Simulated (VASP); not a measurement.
Input:

```yaml
crystal:
  lattice:
    - [4.98154, 0.00000, 0.00000]
    - [0.00000, 4.98154, 0.00000]
    - [0.00000, 0.00000, 3.41070]
  atoms:
    - { symbol: Pb, position: [0.00000, 0.00000, 0.00000] }
    - { symbol: Pb, position: [0.50000, 0.50000, 0.50000] }
    - { symbol: O, position: [0.30726, 0.30726, 0.00000] }
    - { symbol: O, position: [0.80726, 0.19274, 0.50000] }
    - { symbol: O, position: [0.19274, 0.80726, 0.50000] }
    - { symbol: O, position: [0.69274, 0.69274, 0.00000] }
```

Level of theory: SCAN meta-GGA, VASP's PBE PAW potentials (set 64) (plane waves; VASP). Run with 520 eV cut-off, 5×5×7 Γ-centred mesh, tetrahedra with Blöchl corrections, potentials Pb_d O.

The same job also computes the bands along high-symmetry lines (9 segments of 6 k-points each) after the self-consistent run.

Problem. The job: PbO2 (rutile), 6 atoms, SCAN, static run with bands along the lines above, 520 eV, 5×5×7 Γ-centred mesh. Roughly how much core time does it take on a busy server core?

Solution. About 8 core-minutes (one run on a shared machine, a rough figure). This includes the bands along the lines. The self-consistent part had 24 irreducible k-points, 31 bands, up to 2298 plane waves and 27 electronic steps.

The compound is PbO2 in the rutile structure. It was relaxed first.
